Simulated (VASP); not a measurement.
Calculation: PBEsol GGA, VASP's PBE PAW potentials (set 64) (plane waves; VASP).

Input for VASP

**POSCAR**
```
TiAu
4.541690
  1.0000000000   0.0000000000   0.0000000000
  0.0000000000   0.6403347653   0.0000000000
  0.0000000000   0.0000000000   1.0720337584
Ti Au
2 2
Cartesian
  0.2500000000   0.0000000000   0.8792713683
  0.7500000000   0.0000000000   0.1927623901
  0.2500000000   0.3201673826   0.3474568614
  0.7500000000   0.3201673826   0.7245768969
```

### KPOINTS
```
kpoints
0
gamma
  3 4 3
```

INCAR:
```
! general
SYSTEM  = TiAu
PREC    = Accurate
ENCUT   = 300
LREAL   = .FALSE.
LASPH   = .TRUE.

! electronic loop
EDIFF   = 1E-6
NELM    = 100
ALGO    = Normal
LMAXMIX = 6

! smearing
ISMEAR  = -1
SIGMA   = 0.05

! functional
GGA     = PS

! spin
ISPIN   = 2

! ions
ISIF    = 2

! output
LWAVE   = .FALSE.
LCHARG  = .FALSE.
LORBIT  = 11
```

POTCAR, in this order: Ti_sv Au (PBE.64 set). Program: vasp_std. The INCAR's line for the spin-polarised start is left out here.

What VASP printed:

**OSZICAR**
```
       N       E                     dE             d eps       ncg     rms          rms(c)
DAV:   1     0.409971733898E+03    0.40997E+03   -0.17172E+04  1344   0.134E+03
DAV:   2     0.170082374725E+02   -0.39296E+03   -0.37957E+03  1384   0.423E+02
DAV:   3    -0.273765953443E+02   -0.44385E+02   -0.43181E+02  2340   0.126E+02
DAV:   4    -0.298760098177E+02   -0.24994E+01   -0.24666E+01  1736   0.264E+01
DAV:   5    -0.300027093560E+02   -0.12670E+00   -0.12654E+00  1976   0.503E+00    0.189E+01
DAV:   6    -0.265084018515E+02    0.34943E+01   -0.12488E+01  1604   0.292E+01    0.702E+00
DAV:   7    -0.263647142818E+02    0.14369E+00   -0.14932E+00  1696   0.832E+00    0.464E+00
DAV:   8    -0.263592015396E+02    0.55127E-02   -0.13670E-01  1824   0.273E+00    0.236E+00
DAV:   9    -0.263494130629E+02    0.97885E-02   -0.54616E-02  1720   0.229E+00    0.614E-01
DAV:  10    -0.263486470944E+02    0.76597E-03   -0.99142E-03  1812   0.718E-01    0.102E-01
DAV:  11    -0.263486567450E+02   -0.96506E-05   -0.48040E-04  1744   0.163E-01    0.361E-02
DAV:  12    -0.263486553910E+02    0.13540E-05   -0.65033E-05  1896   0.677E-02    0.228E-02
DAV:  13    -0.263486547899E+02    0.60106E-06   -0.95959E-06  1672   0.217E-02
   1 F= -.26348655E+02 E0= -.26337102E+02  d E =-.231051E-01  mag=     0.6945
```

### OUTCAR
```
------------------------ aborting loop because EDIFF is reached ----------------------------------------
  FORCE on cell =-STRESS in cart. coord.  units (eV):
  Direction    XX          YY          ZZ          XY          YZ          ZX
  --------------------------------------------------------------------------------------
  Total        0.3992218      0.9775779     -0.0863438      0.0000000      0.0000000      0.0000000
  in kB        9.9461928     24.3553264     -2.1511660      0.0000000      0.0000000      0.0000000
  external PRESSURE =      10.7167844 kB  Pullay stress =       0.0000000 kB
  volume of cell :       64.31
      direct lattice vectors                 reciprocal lattice vectors
     4.541690000  0.000000000  0.000000000     0.220182355  0.000000000  0.000000000
     0.000000000  2.908202000  0.000000000     0.000000000  0.343855069  0.000000000
     0.000000000  0.000000000  4.868845000     0.000000000  0.000000000  0.205387520
 POSITION                                       TOTAL-FORCE (eV/Angst)
 -----------------------------------------------------------------------------------
      1.13542      0.00000      3.99338         0.000000      0.000000     -0.331898
      3.40627      0.00000      0.87547        -0.000000      0.000000      0.331898
      1.13542      1.45410      1.57804        -0.000000     -0.000000     -0.214271
      3.40627      1.45410      3.29080        -0.000000      0.000000      0.214271
 -----------------------------------------------------------------------------------
    total drift:                                0.000000     -0.000000     -0.000000
  FREE ENERGIE OF THE ION-ELECTRON SYSTEM (eV)
  ---------------------------------------------------
  free  energy   TOTEN  =       -26.3486547899 eV

  energy  without entropy=      -26.3255496844  energy(sigma->0) =      -26.33710224

 total charge

# of ion       s       p       d       tot
------------------------------------------
    1        2.193   6.125   1.885  10.204
    2        2.193   6.125   1.885  10.204
    3        0.721   0.559   8.562   9.842
    4        0.721   0.559   8.562   9.842
--------------------------------------------------
tot          5.828  13.368  20.895  40.091

 magnetization (x)

# of ion       s       p       d       tot
------------------------------------------
    1        0.003   0.007   0.270   0.280
    2        0.003   0.007   0.270   0.280
    3       -0.004  -0.005   0.011   0.002
    4       -0.004  -0.005   0.011   0.002
--------------------------------------------------
tot         -0.001   0.004   0.561   0.563
```
(Selected blocks of OUTCAR.)

At this cut-off the stress carries a Pulay error, which pulls relaxed volumes low.  The run starts ferromagnetic (1 μB on each Ti, 0 on Au) and stays so; TiAu is known as an antiferromagnet, an order that this run doesn't test.

The structure comes from a computed database's TiAu entry (Pmma); how it stands against other phases isn't given here. The cell was not relaxed at this level. The k-mesh is coarse (spacing up to 0.54 per Å, 2π included), so the numbers may not be converged in it. The run is one of a series of settings (KPOINTS 3×4×3 Γ-centred mesh against the base run), some of them coarse on purpose.
